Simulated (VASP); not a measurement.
Calculation: PBE GGA, VASP's PBE PAW potentials (set 64) (plane waves; VASP 6.6.1).

Input for VASP

**KPOINTS**
```
Automatic mesh
0
Gamma
2 5 5
0 0 0
```

**POSCAR**
```
GeSe
1
   11.2767185662     0.0000000000     0.0000000000
    0.0000000000     3.9050367503     0.0000000000
    0.0000000000     0.0000000000     4.4624119886
Ge Se
4 4
Direct
  0.1295142521   0.2500000000   0.1167763940
  0.3704857479   0.7500000000   0.6167763940
  0.8704857479   0.7500000000   0.8832236060
  0.6295142521   0.2500000000   0.3832236060
  0.8536660326   0.2500000000   0.4968955828
  0.6463339674   0.7500000000   0.9968955828
  0.1463339674   0.7500000000   0.5031044172
  0.3536660326   0.2500000000   0.0031044172
```

INCAR:
```
ALGO=Normal
EDIFF=1E-6
ENCUT=400
GGA=PE
ISMEAR=0
LASPH=.TRUE.
LCHARG=.TRUE.
LMAXMIX=4
LREAL=.FALSE.
LWAVE=.FALSE.
NELM=100
PREC=Accurate
SIGMA=0.05
SYSTEM=GeSe
```

POTCAR, in this order: Ge_d Se (PBE.64 set). Program: vasp_std.

What VASP printed:

OSZICAR:
```
       N       E                     dE             d eps       ncg     rms          rms(c)
DAV:   1     0.822049227753E+03    0.82205E+03   -0.32120E+04  2200   0.303E+03
DAV:   2     0.122668520001E+03   -0.69938E+03   -0.67301E+03  1736   0.862E+02
DAV:   3    -0.238233609041E+02   -0.14649E+03   -0.14062E+03  2064   0.208E+02
DAV:   4    -0.339470790848E+02   -0.10124E+02   -0.10017E+02  2048   0.626E+01
DAV:   5    -0.342496935854E+02   -0.30261E+00   -0.30200E+00  2032   0.111E+01    0.652E+00
DAV:   6    -0.338660809657E+02    0.38361E+00   -0.82094E-01  2416   0.460E+00    0.407E+00
DAV:   7    -0.338603618257E+02    0.57191E-02   -0.29502E-01  2184   0.193E+00    0.119E+00
DAV:   8    -0.338586958856E+02    0.16659E-02   -0.30303E-02  2320   0.130E+00    0.217E-01
DAV:   9    -0.338591603010E+02   -0.46442E-03   -0.42001E-03  2024   0.498E-01    0.838E-02
DAV:  10    -0.338592294612E+02   -0.69160E-04   -0.38830E-04  2016   0.975E-02    0.357E-02
DAV:  11    -0.338592702141E+02   -0.40753E-04   -0.76280E-05  2232   0.661E-02    0.121E-02
DAV:  12    -0.338592665761E+02    0.36380E-05   -0.12729E-05  1840   0.188E-02    0.359E-03
DAV:  13    -0.338592670422E+02   -0.46610E-06   -0.25711E-06  1528   0.886E-03
   1 F= -.33859267E+02 E0= -.33859267E+02  d E =-.132305E-13
```

**OUTCAR**
```
------------------------ aborting loop because EDIFF is reached ----------------------------------------
  FORCE on cell =-STRESS in cart. coord.  units (eV):
  Direction    XX          YY          ZZ          XY          YZ          ZX
  --------------------------------------------------------------------------------------
  Total       -0.0385773      0.0747325     -0.0688559      0.0000000      0.0000000      0.0000000
  in kB       -0.3145322      0.6093157     -0.5614023      0.0000000      0.0000000      0.0000000
  external PRESSURE =      -0.0888729 kB  Pullay stress =       0.0000000 kB
  volume of cell :      196.51
      direct lattice vectors                 reciprocal lattice vectors
    11.276718566  0.000000000  0.000000000     0.088678279  0.000000000  0.000000000
     0.000000000  3.905036750  0.000000000     0.000000000  0.256079536  0.000000000
     0.000000000  0.000000000  4.462411989     0.000000000  0.000000000  0.224094056
  FREE ENERGIE OF THE ION-ELECTRON SYSTEM (eV)
  ---------------------------------------------------
  free  energy   TOTEN  =       -33.8592670422 eV

  energy  without entropy=      -33.8592670422  energy(sigma->0) =      -33.85926704
```
(Selected blocks of OUTCAR.)

Without a dispersion term in the relaxation, distances and binding between the weakly bound layers, chains or molecules are unreliable, and so is what depends on them.

The structure was generated: GeSe was put into the GeS type (Pnma), which need not be its known phase. It was relaxed first.
